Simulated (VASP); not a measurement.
# HWCl6 (R-3) in VASP: relaxation of cell and atoms with PBE

Aim: the relaxation of cell and atoms of HWCl6 with PBE.

All numbers are computed with VASP 6.6.1; they aren't measurements. Logs are shortened: lines on timing, memory, paths and dates and some standing lists are left out, and cuts for length are marked.

### 1 Starting point

Symmetry: R-3, No. 148, trigonal system. The conventional cell has a = 6.474 Å, b = 6.474 Å, c = 18.189 Å, α = 90.00°, β = 90.00°, γ = 120.00°. H (site symmetry -3) is surrounded by 6 Cl at 2.64 Å. W (site symmetry -3) has 6 Cl at 2.50 Å as nearest neighbours. Cl (site symmetry 1) has 1 W at 2.50 Å and 1 H at 2.64 Å as nearest neighbours.

The cell was built by a generator and needn't be a form met in nature.

### 2 Relaxation of cell and atoms, PBE

Input file INCAR:

```
SYSTEM = HWCl6
  PREC = Normal
  ENCUT = 520
  EDIFF = 1E-4
  ISMEAR = 0
  SIGMA = 0.15
  LREAL = .FALSE.
  LASPH = .TRUE.
  NELM = 60
  ALGO = Fast
  ISIF = 3
  LWAVE = .FALSE.
  LCHARG = .FALSE.
  GGA = PE
  IBRION = 2
  NSW = 24
  EDIFFG = -0.08
```

Input file KPOINTS:

```
Automatic mesh
0
G
  3 3 3
  0 0 0
```

Input file POSCAR:

```
HWCl6
1.0
    3.2368517000      1.8687972000      6.0629404500
   -3.2368517000      1.8687972000      6.0629404500
    0.0000000000     -3.7375944000      6.0629404500
H W Cl
1 1 6
Direct
    0.5000000000      0.5000000000      0.5000000000
    0.0000000000      0.0000000000      0.0000000000
    0.7577194600      0.1044225500      0.3800981900
    0.3800981900      0.7577194600      0.1044225500
    0.8955774500      0.6199018100      0.2422805400
    0.6199018100      0.2422805400      0.8955774500
    0.2422805400      0.8955774500      0.6199018100
    0.1044225500      0.3800981900      0.7577194600
```

Potentials or basis: VASP PAW PBE potentials, release 64 (H, W_sv, Cl).

Started as:

```bash
$ cat potpaw_PBE.64/H/POTCAR potpaw_PBE.64/W_sv/POTCAR potpaw_PBE.64/Cl/POTCAR > POTCAR
$ mpirun -np 1 vasp_std > vasp.out
```

OUTCAR:

```text
SYSTEM = HWCl6
   PREC = Normal
   ENCUT = 520
   EDIFF = 1E-4
   ISMEAR = 0
   LREAL = .FALSE.
   LASPH = .TRUE.
   NELM = 60
   ISIF = 3
   GGA = PE
   IBRION = 2
   NSW = 24
   EDIFFG = -0.08

 ion  position               nearest neighbor table
   1  0.500  0.500  0.500-
   2  0.000  0.000  0.000-   5 2.50   8 2.50   7 2.50   3 2.50   4 2.50   6 2.50
   3  0.758  0.104  0.380-   2 2.50
   4  0.380  0.758  0.104-   2 2.50
   5  0.896  0.620  0.242-   2 2.50
   6  0.620  0.242  0.896-   2 2.50
   7  0.242  0.896  0.620-   2 2.50
   8  0.104  0.380  0.758-   2 2.50

  LATTYP: Found a trigonal (rhomboedric) cell.
 ALAT       =     7.1224194487
 COS(alpha) =     0.5869329935

  Lattice vectors:

 A1 = (   3.2368517000,   1.8687972000,   6.0629404500)
 A2 = (  -3.2368517000,   1.8687972000,   6.0629404500)
 A3 = (   0.0000000000,  -3.7375944000,   6.0629404500)

Analysis of symmetry for initial positions (statically):
=====================================================================
 Subroutine PRICEL returns:
 Original cell was already a primitive cell.

 Routine SETGRP: Setting up the symmetry group for a
 trigonal (rhombohedral) supercell.

 Subroutine GETGRP returns: Found  6 space group operations
 (whereof  6 operations were pure point group operations)
 out of a pool of 12 trial point group operations.

The static configuration has the point symmetry S_6 .

Analysis of symmetry for dynamics (positions and initial velocities):
=====================================================================
 Subroutine PRICEL returns:
 Original cell was already a primitive cell.

 Routine SETGRP: Setting up the symmetry group for a
 trigonal (rhombohedral) supercell.

 Subroutine GETGRP returns: Found  6 space group operations
 (whereof  6 operations were pure point group operations)
 out of a pool of 12 trial point group operations.

The dynamic configuration has the point symmetry S_6 .

 Subroutine INISYM returns: Found  6 space group operations
 (whereof  6 operations are pure point group operations),
 and found     1 'primitive' translations

----------------------------------------------------------------------------------------

                                     Primitive cell

  volume of cell :     220.0491

  direct lattice vectors                    reciprocal lattice vectors
[... 84 lines left out ...]
   IBRION =      2    ionic relax: 0-MD 1-quasi-New 2-CG
   NFREE  =      1    steps in history (QN), initial steepest desc. (CG)
   ISIF   =      3    stress and relaxation
   ISYM   =      2    0-nonsym 1-usesym 2-fastsym
   POTIM  = 0.5000    time-step for ionic-motion
   TEBEG  =    0.0;   TEEND  =   0.0 temperature during run
   PSTRESS=    0.0 pullay stress
   NELECT =      57.0000    total number of electrons
   NUPDOWN=      -1.0000    fix difference up-down
   EMIN   =  10.00;   EMAX   =-10.00  energy-range for DOS
   EFERMI =   0.00;   METHOD = LEGACY
   ISMEAR =     0;   SIGMA  =   0.15  broadening in eV -4-tet -1-fermi 0-gaus
   EFERMI_NEDOS =   21; number of points for ismear=-14 and -15
   IALGO  =     68    algorithm
   IMIX   =      4    mixing-type and parameters
     AMIX     =   0.40;   BMIX     =  1.00
     AMIX_MAG =   1.60;   BMIX_MAG =  1.00
  volume/ion in A,a.u.               =      27.51       185.62
  Fermi-wavevector in a.u.,A,eV,Ry     =   1.043582  1.972084 14.817609  1.089064
  Thomas-Fermi vector in A             =   2.178298
   LORBIT       =      0    0 simple, 1 ext, 2 COOP (PROOUT), +10 PAW based schemes
   GGA     = PE    functional components
   LHFCALC =     F    Hartree Fock is set to
   AEXX    =    0.0000 exact exchange contribution
   IVDW    =     0    specifies the selected vdW correction
   LEPSILON=     F    determine dielectric tensor
   LRPA    =     F    only Hartree local field effects (RPA)
 conjugate gradient relaxation of ions
 non-spin polarized calculation
 RMM-DIIS sequential band-by-band and
 Gauss-broadening in eV      SIGMA  =   0.15
  energy-cutoff  :      520.00
  volume of cell :      220.05
 maximum number of plane-waves:      5938
   NGX = 27   NGY = 27   NGZ = 27

--------------------------------------- Ionic step        1  -------------------------------------------

 number of electron      57.0000007 magnetization

 Free energy of the ion-electron system (eV)
  ---------------------------------------------------
  ext. energy  EPLUGINS =         0.00000000
  ---------------------------------------------------
  free energy    TOTEN  =       -29.38400001 eV

  energy without entropy =      -29.33262279  energy(sigma->0) =      -29.35831140

------------------------ aborting loop because EDIFF is reached ----------------------------------------

  FORCE on cell =-STRESS in cart. coord.  units (eV):
  Direction    XX          YY          ZZ          XY          YZ          ZX
  --------------------------------------------------------------------------------------
  -------------------------------------------------------------------------------------
  Total      -10.9739756    -10.9739756    -13.3267025     -0.0000001      0.0000000      0.0000000
  in kB      -79.9015203    -79.9015203    -97.0317260     -0.0000009      0.0000000      0.0000000
  external PRESSURE =     -85.6115888 kB  Pullay stress =       0.0000000 kB
[... 107 lines left out ...]
  FREE ENERGIE OF THE ION-ELECTRON SYSTEM (eV)
  ---------------------------------------------------
  free  energy   TOTEN  =       -30.7591448359 eV

  energy  without entropy=      -30.7118586094  energy(sigma->0) =      -30.73550172

[... ionic steps 4 to 8 ...]

--------------------------------------- Ionic step        9  -------------------------------------------

 number of electron      57.0000005 magnetization

------------------------ aborting loop because EDIFF is reached ----------------------------------------
[... 79 lines left out ...]
--------------------------------------- Ionic step       11  -------------------------------------------

 number of electron      57.0000006 magnetization

 Free energy of the ion-electron system (eV)
  ---------------------------------------------------
  ext. energy  EPLUGINS =         0.00000000
  ---------------------------------------------------
  free energy    TOTEN  =       -30.78468482 eV

  energy without entropy =      -30.73804040  energy(sigma->0) =      -30.76136261

 E-fermi :   1.6352     XC(G=0):  -8.5245

 val. band max:        1.5962796028   @ k =  -0.3333   0.3333   0.3333
 cond. band min:       1.7437227013   @ k =   0.0000   0.0000   0.0000
 fundamental gap:      0.1474430985
 Fermi energy:         1.6351657551

 k-point     1 :       0.0000    0.0000    0.0000
  band No.  band energies     occupation
      1     -74.4334      2.00000
      2     -38.5831      2.00000
      3     -38.4948      2.00000
      4     -38.4948      2.00000
      5     -14.2299      2.00000
      6     -13.2891      2.00000
[... 246 lines left out ...]
  FREE ENERGIE OF THE ION-ELECTRON SYSTEM (eV)
  ---------------------------------------------------
  free  energy   TOTEN  =       -30.7846848162 eV

  energy  without entropy=      -30.7380404044  energy(sigma->0) =      -30.76136261

 reached required accuracy - stopping structural energy minimisation
```

Wall time 3.3 min (1 thread of Intel Xeon Platinum 8259CL at 2.50GHz (Skylake/Cascade Lake), shared host); peak memory 0.27 GiB.

What came out:

```yaml
Free_energy: -30.7847 eV
Relaxed_volume: 23.36 Å³/atom
Relaxed_cell: a = 6.637 Å, b = 6.637 Å, c = 6.637 Å, α = 55.87°, β = 55.87°, γ = 55.87°
Space_group_after_relaxing_to_0.05_Å: R-3 (No. 148)
Energy_gained_by_relaxing: 175.1 meV/atom
Ionic_steps: 11
Pressure_after_relaxing: -0.2 GPa
Largest_force_after_relaxing: 0.042 eV/Å
Band_gap_on_the_k_mesh: none (metal or under the smearing width)
```

Forces in eV/Å, atoms in the order of the input:
```
H    0.000  0.000  0.000
W    0.000  0.000  0.000
Cl   0.018  0.010 -0.037
Cl  -0.018  0.010 -0.037
Cl   0.000  0.020  0.037
Cl   0.018 -0.010  0.037
Cl  -0.018 -0.010  0.037
Cl   0.000 -0.020 -0.037
```

Stress tensor (GPa, compression positive):
```
 0.00  0.00  0.00
 0.00  0.00  0.00
 0.00  0.00 -0.55
```

The path:
```tsv
step	energy change (eV)	largest force (eV/Å)	pressure (GPa)	volume (Å³)
1	0.0000	2.0105	-8.56	220.05
2	-0.8632	1.9843	8.47	176.47
3	-1.3751	0.0412	-0.25	190.72
4	-1.3758	0.0562	-0.07	190.16
5	-1.3750	0.1122	0.21	189.59
6	-1.3844	0.1129	0.24	189.21
7	-1.3899	0.1349	0.19	188.52
8	-1.3919	0.1242	-0.45	189.40
9	-1.3925	0.0959	-0.32	189.12
10	-1.3961	0.0811	-0.37	188.56
11	-1.4007	0.0419	-0.18	186.89
```

Final structure:
```xyz
8
Lattice="3.1089 1.7949 5.5819 -3.1089 1.7949 5.5819 0.0000 -3.5899 5.5819" Properties=species:S:1:pos:R:3 pbc="T T T"
H     0.0000    0.0000    8.3728
W     3.1089    1.7949    5.5819
Cl    2.0635    0.2195    6.9307
Cl   -1.2219    1.6773    6.9307
Cl    0.8417    1.8968    9.8149
Cl    1.2219   -1.6773    9.8149
Cl   -2.0635   -0.2195    9.8149
Cl   -0.8417   -1.8968    6.9307
```

Levels at points of the mesh, in eV from the Fermi level:
```
           k point  band 25  band 26  band 27  band 28  band 29  band 30  band 31  band 32
(0.00, 0.00, 0.00)    -1.74    -1.71    -1.71    -1.63     0.11     0.54     0.54     0.76
```

Caveat: the k mesh is coarse (spacing up to 0.39 Å⁻¹), so the values aren't converged; the volume moved by over 15 % at a fixed basis, so the end points are rough; an odd number of electrons without spin polarisation forces a metal; a magnetic or distorted state may lie lower; the relaxation stopped at a loose force limit of 0.08 eV/Å, so its end isn't a converged minimum. Spin-orbit coupling is left out, which matters for the levels of W.
